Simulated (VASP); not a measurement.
Consider the following.

```xyz
2
Lattice="0.0000 2.8287 2.8287 2.8287 0.0000 2.8287 2.8287 2.8287 0.0000" Properties=species:S:1:pos:R:3 pbc="T T T"
Zn     0.0000     0.0000     0.0000
Se     1.4143     1.4143     1.4143
```

These are r2SCAN meta-GGA, VASP's PBE PAW potentials (set 64) (plane waves; VASP) values and carry that method's errors. Settings: 480 eV cut-off, 10×10×10 Γ-centred mesh, Gaussian smearing of 0.050 eV, potentials Zn Se.

Stress in GPa, positive for a compressed cell; the cube axes lie along x, y and z, and the ions stay on their sites.

```tsv
strain	σxx	σyy	σzz
none	0.34	0.34	0.34
εxx = +0.5 %, εyy = +0.5 %	-0.38	-0.38	-0.18
εxx = -0.5 %, εyy = -0.5 %	1.11	1.11	0.90
εxx = +1.0 %, εyy = +1.0 %	-1.06	-1.06	-0.68
εxx = -1.0 %, εyy = -1.0 %	1.84	1.84	1.46
εxx = +1.5 %, εyy = +1.5 %	-1.71	-1.71	-1.15
εxx = -1.5 %, εyy = -1.5 %	2.68	2.68	2.08
εxx = +2.0 %, εyy = +2.0 %	-2.33	-2.33	-1.60
εxx = -2.0 %, εyy = -2.0 %	3.55	3.55	2.74
```

Q: Fit C11 and C12 to these rows, and predict the stress for εxx = -3.0 %, εyy = -3.0 %.

A: Least squares on Δσ_i = −C11 ε_i − C12 (ε_j + ε_k) over all components shown gives C11 = 93 GPa and C12 = 54 GPa, and so σxx, σyy, σzz = 4.74, 4.74, 3.58 GPa. The run gave 5.40, 5.40, 4.18 GPa; the difference holds the non-linear terms and numerical noise.

Left out are shears, moved atoms, failed runs and, from the fit, strains over 2.5 %.

The compound is ZnSe in the zinc blende structure.
